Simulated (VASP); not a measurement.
A convergence study with VASP on Pd (space group Fm-3m): a few settings are varied, all else stays as given below, so the limit is that of these other settings.

```xyz
1
Lattice="0.0000 1.9508 1.9508 1.9508 0.0000 1.9508 1.9508 1.9508 0.0000" Properties=species:S:1:pos:R:3 pbc="T T T"
Pd     0.0000     0.0000     0.0000
```

Computed with PBE GGA, VASP's PBE PAW potentials (set 64) (plane waves; VASP). The last row used: 300 eV cut-off, 14×14×14 Γ-centred mesh, Fermi-Dirac smearing of 0.10 eV, potentials Pd.

```tsv
setting	E (eV/atom)	pressure (GPa)	irreducible k-points
EDIFF = 1E-01	-5.2138	12.18	104
EDIFF = 1E-02	-5.2101	4.95	104
EDIFF = 1E-03	-5.2101	5.74	104
EDIFF = 1E-04	-5.2101	5.74	104
EDIFF = 1E-05	-5.2101	5.73	104
EDIFF = 1E-06	-5.2101	5.83	104
EDIFF = 1E-07	-5.2101	5.83	104
EDIFF = 1E-08	-5.2101	5.83	104
EDIFF = 1E-10	-5.2101	5.83	104
```

The energy is settled to the digits shown from EDIFF = 1E-02 on, while the pressure still moves from 5.73 to 5.83 GPa between 1E-05 and 1E-06. The values at the loosest thresholds depend on where the self-consistency happened to stop. All runs are without spin polarisation.

Left out are rungs that failed or repeat a setting and relaxations that didn't move; long series are thinned to 24 rows.

The structure is a typed Pd crystal (space group no. 225). The cell was not relaxed at this level.
